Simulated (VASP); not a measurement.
OSZICAR of a VASP run on FeIn$_{31}$P$_{32}$:

**OSZICAR**
```
...
DAV:   1    -0.260553668880E+03   -0.50069E-01   -0.39011E+00   680   0.330E+00    0.275E+00
RMM:   2    -0.261008366234E+03   -0.45470E+00   -0.10897E+00   664   0.262E+00    0.843E+00
RMM:   3    -0.260578895267E+03    0.42947E+00   -0.41368E-01   694   0.200E+00    0.205E+00
RMM:   4    -0.260574763286E+03    0.41320E-02   -0.61416E-02   731   0.477E-01    0.345E-01
RMM:   5    -0.260576067147E+03   -0.13039E-02   -0.12813E-02   777   0.253E-01    0.564E-01
RMM:   6    -0.260575665260E+03    0.40189E-03   -0.40109E-03   710   0.122E-01    0.278E-01
RMM:   7    -0.260575703320E+03   -0.38060E-04   -0.20310E-03   676   0.777E-02    0.262E-01
RMM:   8    -0.260575522553E+03    0.18077E-03   -0.75826E-04   777   0.502E-02    0.939E-02
RMM:   9    -0.260575565302E+03   -0.42750E-04   -0.15153E-04   563   0.295E-02    0.118E-01
RMM:  10    -0.260575560555E+03    0.47468E-05   -0.99619E-05   537   0.177E-02
   5 F= -.26057556E+03 E0= -.26056886E+03  d E =-.719600E-01  mag=     4.9773
       N       E                     dE             d eps       ncg     rms          rms(c)
DAV:   1    -0.260580796901E+03   -0.52316E-02   -0.11617E+00   732   0.181E+00    0.147E+00
RMM:   2    -0.260730007900E+03   -0.14921E+00   -0.32298E-01   664   0.148E+00    0.517E+00
RMM:   3    -0.260586639713E+03    0.14337E+00   -0.12906E-01   690   0.111E+00    0.916E-01
RMM:   4    -0.260587200330E+03   -0.56062E-03   -0.17793E-02   738   0.254E-01    0.317E-01
RMM:   5    -0.260587301635E+03   -0.10131E-03   -0.30297E-03   731   0.148E-01    0.328E-01
RMM:   6    -0.260587195352E+03    0.10628E-03   -0.16740E-03   718   0.765E-02    0.142E-01
RMM:   7    -0.260587178122E+03    0.17230E-04   -0.49646E-04   689   0.406E-02    0.128E-01
RMM:   8    -0.260587157368E+03    0.20754E-04   -0.19968E-04   641   0.272E-02    0.756E-02
RMM:   9    -0.260587176079E+03   -0.18711E-04   -0.49187E-05   474   0.187E-02    0.734E-02
RMM:  10    -0.260587162268E+03    0.13811E-04   -0.12727E-05   420   0.115E-02    0.697E-02
RMM:  11    -0.260587158774E+03    0.34942E-05   -0.48795E-05   483   0.173E-02
   6 F= -.26058716E+03 E0= -.26057916E+03  d E =-.835582E-01  mag=     4.9748
       N       E                     dE             d eps       ncg     rms          rms(c)
DAV:   1    -0.260601318150E+03   -0.14156E-01   -0.90816E-01   724   0.166E+00    0.737E-01
RMM:   2    -0.260667096221E+03   -0.65778E-01   -0.98038E-02   665   0.814E-01    0.798E+00
RMM:   3    -0.260569454045E+03    0.97642E-01   -0.53773E-02   681   0.832E-01    0.402E-01
RMM:   4    -0.260604801785E+03   -0.35348E-01   -0.11803E-02   671   0.324E-01    0.171E-01
RMM:   5    -0.260607668581E+03   -0.28668E-02   -0.32248E-03   720   0.201E-01    0.151E-01
RMM:   6    -0.260607830427E+03   -0.16185E-03   -0.58309E-04   702   0.808E-02    0.208E-01
RMM:   7    -0.260607706344E+03    0.12408E-03   -0.18894E-04   637   0.477E-02    0.224E-01
RMM:   8    -0.260607446180E+03    0.26016E-03   -0.18971E-04   632   0.384E-02    0.159E-01
RMM:   9    -0.260607433863E+03    0.12317E-04   -0.32905E-04   697   0.372E-02    0.151E-01
RMM:  10    -0.260607658866E+03   -0.22500E-03   -0.62291E-05   520   0.232E-02    0.182E-01
RMM:  11    -0.260607571326E+03    0.87540E-04   -0.15816E-04   636   0.325E-02    0.224E-01
RMM:  12    -0.260607491911E+03    0.79415E-04   -0.14548E-04   578   0.287E-02    0.199E-01
RMM:  13    -0.260607491864E+03    0.47003E-07   -0.21202E-04   607   0.307E-02    0.166E-01
RMM:  14    -0.260607411070E+03    0.80794E-04   -0.27962E-04   634   0.342E-02    0.160E-01
RMM:  15    -0.260607592136E+03   -0.18107E-03   -0.36794E-05   461   0.246E-02    0.154E-01
RMM:  16    -0.260607599229E+03   -0.70925E-05   -0.16106E-04   581   0.381E-02    0.961E-02
RMM:  17    -0.260607647708E+03   -0.48480E-04   -0.68334E-05   502   0.222E-02    0.382E-02
RMM:  18    -0.260607663631E+03   -0.15922E-04   -0.29367E-05   459   0.145E-02    0.302E-02
RMM:  19    -0.260607649570E+03    0.14061E-04   -0.68158E-05   502   0.176E-02    0.305E-02
RMM:  20    -0.260607684608E+03   -0.35038E-04   -0.64060E-06   402   0.106E-02    0.288E-02
RMM:  21    -0.260607686583E+03   -0.19748E-05   -0.12313E-05   415   0.883E-03
   7 F= -.26060769E+03 E0= -.26059816E+03  d E =-.205278E-01  mag=     4.9653
       N       E                     dE             d eps       ncg     rms          rms(c)
DAV:   1    -0.260608733562E+03   -0.10490E-02   -0.21833E-01   760   0.814E-01    0.372E-01
RMM:   2    -0.260624892621E+03   -0.16159E-01   -0.24126E-02   667   0.406E-01    0.361E+00
RMM:   3    -0.260600091775E+03    0.24801E-01   -0.12928E-02   680   0.423E-01    0.174E-01
RMM:   4    -0.260609719147E+03   -0.96274E-02   -0.23897E-03   682   0.160E-01    0.110E-01
RMM:   5    -0.260610353814E+03   -0.63467E-03   -0.76641E-04   710   0.997E-02    0.105E-01
RMM:   6    -0.260610350970E+03    0.28435E-05   -0.15163E-04   638   0.399E-02    0.104E-01
RMM:   7    -0.260610373066E+03   -0.22095E-04   -0.44901E-05   477   0.190E-02    0.111E-01
RMM:   8    -0.260610289911E+03    0.83154E-04   -0.63513E-05   508   0.230E-02    0.131E-01
RMM:   9    -0.260609834850E+03    0.45506E-03   -0.97518E-04   877   0.712E-02    0.112E-01
RMM:  10    -0.260610085800E+03   -0.25095E-03   -0.14359E-04   575   0.293E-02    0.113E-01
RMM:  11    -0.260609992992E+03    0.92808E-04   -0.29248E-04   619   0.347E-02    0.120E-01
RMM:  12    -0.260610259236E+03   -0.26624E-03   -0.45837E-05   476   0.279E-02    0.108E-01
RMM:  13    -0.260610256052E+03    0.31837E-05   -0.14776E-04   602   0.347E-02    0.634E-02
RMM:  14    -0.260610090908E+03    0.16514E-03   -0.56823E-04   700   0.540E-02    0.310E-02
RMM:  15    -0.260610184722E+03   -0.93814E-04   -0.13329E-04   556   0.253E-02    0.200E-02
RMM:  16    -0.260610201441E+03   -0.16718E-04   -0.16437E-04   577   0.265E-02    0.250E-02
RMM:  17    -0.260610305972E+03   -0.10453E-03   -0.20338E-05   434   0.171E-02    0.182E-02
RMM:  18    -0.260610312014E+03   -0.60422E-05   -0.20700E-05   430   0.178E-02
   8 F= -.26061031E+03 E0= -.26060007E+03  d E =-.231532E-01  mag=     4.9592
       N       E                     dE             d eps       ncg     rms          rms(c)
DAV:   1    -0.260613143089E+03   -0.28371E-02   -0.25456E-01   712   0.875E-01    0.322E-01
RMM:   2    -0.260614890136E+03   -0.17470E-02   -0.18921E-02   664   0.296E-01    0.315E-01
RMM:   3    -0.260618182487E+03   -0.32924E-02   -0.68541E-03   753   0.219E-01    0.148E+00
RMM:   4    -0.260613584302E+03    0.45982E-02   -0.25192E-03   676   0.187E-01    0.171E-01
RMM:   5    -0.260615015738E+03   -0.14314E-02   -0.61244E-04   742   0.656E-02    0.152E-01
RMM:   6    -0.260615108574E+03   -0.92835E-04   -0.13992E-04   596   0.337E-02    0.123E-01
RMM:   7    -0.260615147535E+03   -0.38962E-04   -0.34123E-05   464   0.201E-02    0.132E-01
RMM:   8    -0.260615126071E+03    0.21464E-04   -0.18697E-05   432   0.114E-02    0.140E-01
RMM:   9    -0.260615146006E+03   -0.19935E-04   -0.67355E-06   405   0.100E-02    0.134E-01
RMM:  10    -0.260615116166E+03    0.29840E-04   -0.96969E-06   409   0.712E-03    0.123E-01
RMM:  11    -0.260614904200E+03    0.21197E-03   -0.30486E-04   736   0.368E-02    0.173E-01
RMM:  12    -0.260614968378E+03   -0.64178E-04   -0.32485E-05   457   0.155E-02    0.184E-01
RMM:  13    -0.260615072623E+03   -0.10425E-03   -0.70895E-04   727   0.678E-02    0.151E-01
RMM:  14    -0.260614043040E+03    0.10296E-02   -0.27900E-03   977   0.119E-01    0.135E-01
RMM:  15    -0.260615035786E+03   -0.99275E-03   -0.11830E-03   755   0.110E-01    0.421E-02
RMM:  16    -0.260615082682E+03   -0.46896E-04   -0.55196E-05   519   0.218E-02    0.250E-02
RMM:  17    -0.260615009401E+03    0.73282E-04   -0.24503E-04   636   0.319E-02    0.296E-02
RMM:  18    -0.260615098633E+03   -0.89232E-04   -0.23130E-05   436   0.199E-02    0.177E-02
RMM:  19    -0.260615101688E+03   -0.30552E-05   -0.64885E-06   405   0.965E-03
   9 F= -.26061510E+03 E0= -.26060470E+03  d E =-.478967E-02  mag=     4.9549
       N       E                     dE             d eps       ncg     rms          rms(c)
DAV:   1    -0.260615221335E+03   -0.12270E-03   -0.40515E-02   752   0.349E-01    0.129E-01
RMM:   2    -0.260615484612E+03   -0.26328E-03   -0.29906E-03   665   0.116E-01    0.483E-02
RMM:   3    -0.260615603291E+03   -0.11868E-03   -0.71971E-04   778   0.606E-02    0.169E-01
RMM:   4    -0.260615555400E+03    0.47891E-04   -0.12207E-04   673   0.304E-02    0.124E-01
RMM:   5    -0.260615551620E+03    0.37799E-05   -0.19767E-05   433   0.129E-02
  10 F= -.26061555E+03 E0= -.26060463E+03  d E =-.523961E-02  mag=     4.9542
       N       E                     dE             d eps       ncg     rms          rms(c)
DAV:   1    -0.260616795080E+03   -0.12397E-02   -0.10774E-01   712   0.572E-01    0.524E-01
RMM:   2    -0.260646864777E+03   -0.30070E-01   -0.42382E-02   664   0.516E-01    0.293E+00
RMM:   3    -0.260615073735E+03    0.31791E-01   -0.20411E-02   678   0.451E-01    0.187E-01
RMM:   4    -0.260617277261E+03   -0.22035E-02   -0.21151E-03   722   0.978E-02    0.258E-01
RMM:   5    -0.260617305818E+03   -0.28557E-04   -0.42706E-04   660   0.672E-02    0.116E-01
RMM:   6    -0.260617290390E+03    0.15428E-04   -0.12565E-04   560   0.253E-02    0.123E-01
RMM:   7    -0.260617346227E+03   -0.55837E-04   -0.32767E-05   460   0.145E-02    0.194E-01
RMM:   8    -0.260617301460E+03    0.44767E-04   -0.26050E-05   447   0.170E-02    0.222E-01
RMM:   9    -0.260617280352E+03    0.21108E-04   -0.36102E-04   728   0.455E-02    0.106E-01
RMM:  10    -0.260617186298E+03    0.94054E-04   -0.38249E-04   693   0.440E-02    0.101E-01
RMM:  11    -0.260617268265E+03   -0.81968E-04   -0.23194E-04   718   0.373E-02    0.965E-02
RMM:  12    -0.260617260218E+03    0.80474E-05   -0.10612E-04   569   0.248E-02    0.981E-02
RMM:  13    -0.260617261535E+03   -0.13175E-05   -0.44588E-05   482   0.151E-02
  11 F= -.26061726E+03 E0= -.26060676E+03  d E =-.170992E-02  mag=     4.9526
```

Task: Which electronic solver shows in the log?

Result: It is blocked Davidson (ALGO = Normal, or the opening steps of other solvers) and then RMM-DIIS (ALGO = Fast or VeryFast). The INCAR had ALGO = Fast.

Task: How was spin treated?

Result: Collinear spin (ISPIN = 2): the summary line carries one mag value, 4.95 μB in the cell.

Task: Can the final energy be trusted as converged?

Result: The run converged. It stopped with EDIFF = 1E-5, NELM = 100, NSW = 60 and EDIFFG = -0.03 after 11 ionic steps (PBE GGA, plane waves, VASP's PBE PAW potentials (set 64)). The cell is charged, with a uniform compensating background. The supercell is sampled at Γ alone, which is coarse: total energies, pressure and levels can be off, energies of defects by several tenths of an eV.

The cell is a supercell with a defect, built from InP (zinc blende): Fe_In, charge -2.
